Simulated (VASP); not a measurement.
OSZICAR of a VASP run on HfO₂ (fluorite):

OSZICAR:
```
       N       E                     dE             d eps       ncg     rms          rms(c)
DAV:   1     0.100729650348E+03    0.10073E+03   -0.12980E+04  3000   0.144E+03
DAV:   2    -0.322076470381E+02   -0.13294E+03   -0.12951E+03  3854   0.319E+02
DAV:   3    -0.359987586321E+02   -0.37911E+01   -0.37879E+01  3938   0.539E+01
DAV:   4    -0.360195187258E+02   -0.20760E-01   -0.20758E-01  3742   0.434E+00
DAV:   5    -0.360197031276E+02   -0.18440E-03   -0.18440E-03  3910   0.365E-01    0.457E+01
DAV:   6    -0.303208595861E+02    0.56988E+01   -0.30938E+01  3399   0.386E+01    0.416E+01
DAV:   7    -0.302125503810E+02    0.10831E+00   -0.81975E-01  3693   0.839E+00    0.285E+01
DAV:   8    -0.301849819945E+02    0.27568E-01   -0.27135E-01  3938   0.540E+00    0.618E+00
DAV:   9    -0.301718327321E+02    0.13149E-01   -0.49379E-02  3651   0.203E+00    0.167E+00
DAV:  10    -0.301719282646E+02   -0.95533E-04   -0.46211E-03  4258   0.533E-01    0.291E-01
DAV:  11    -0.301719028065E+02    0.25458E-04   -0.28870E-04  3588   0.139E-01    0.212E-01
DAV:  12    -0.301719168754E+02   -0.14069E-04   -0.51894E-05  3959   0.548E-02    0.532E-02
DAV:  13    -0.301719177138E+02   -0.83845E-06   -0.20327E-06  3234   0.113E-02
   1 F= -.30171918E+02 E0= -.30171918E+02  d E =-.879519E-14
```

Which electronic solver shows in the log?

It is blocked Davidson (ALGO = Normal, or the opening steps of other solvers). The INCAR had ALGO = Normal.

Can the final energy be trusted as converged?

Self-consistency was reached. It stopped with EDIFF = 1E-6, NELM = 100 (PBE GGA, plane waves, VASP's PBE PAW potentials (set 64)).

The compound is HfO2 in the fluorite structure, the high-temperature cubic form, which is unstable at 0 K; the monoclinic form is the stable one. The cell run here is a distorted version of it: the cubic lattice is strained to an orthorhombic one, and atoms are displaced from their ideal sites. Nothing was relaxed at this level.
